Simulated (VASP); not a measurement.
VASP runs on MoSi₂ (MoSi2 type) share one base input (PBE GGA, plane waves, VASP's PBE PAW potentials (set 64)) and change the settings named in each case.

### INCAR
```
ALGO = Normal
EDIFF = 1E-6
ENCUT = 400
GGA = PE
ISIF = 2
ISMEAR = 1
LASPH = .TRUE.
LCHARG = .FALSE.
LMAXMIX = 4
LREAL = .FALSE.
LWAVE = .FALSE.
NELM = 100
PREC = Accurate
SIGMA = 0.1
SYSTEM = MoSi2
```

**KPOINTS**
```
Automatic mesh
0
Gamma
12 12 12
0 0 0
```

**POSCAR**
```
MoSi2
1
   -1.6286880000     1.5614430000     3.8075650000
    1.6286880000    -1.5614430000     3.8075650000
    1.6286880000     1.5614430000    -3.8075650000
Si Mo
2 1
Direct
  0.6650000000   0.6650000000   0.0000000000
  0.3350000000   0.3350000000   0.0000000000
 -0.0000000000   0.0110170000   0.0110170000
```

POTCAR, in this order: Si Mo_sv (PBE.64 set). Program: vasp_std.

| change | pressure (GPa) | electronic steps |
|---|---|---|
| base run | 12.33 | 13 |
| EDIFF = 1E-2 | 12.67 | 9 |
| EDIFF = 1E-3 | 12.73 | 9 |
| EDIFF = 1E-4 | 11.94 | 10 |
| EDIFF = 1E-5 | 12.32 | 12 |
| EDIFF = 1E-8 | 12.33 | 16 |

The pressure settles from EDIFF = 1E-5 on. At looser thresholds it scatters to both sides of the settled value, since the density is not yet converged.

 

Left out are runs that ran out of time, are held back, or changed the cell or the kind of run, fixed moments of cells without a moment, rows past the twelfth, gaps on odd meshes, pressures of charged cells and columns that move by less than the noise.

The compound is MoSi2 in a distorted MoSi2 type structure: the tetragonal cell is strained to an orthorhombic one and the Mo atom is moved off its site (space group Imm2). The cell was not relaxed at this level, forces remain on its atoms.
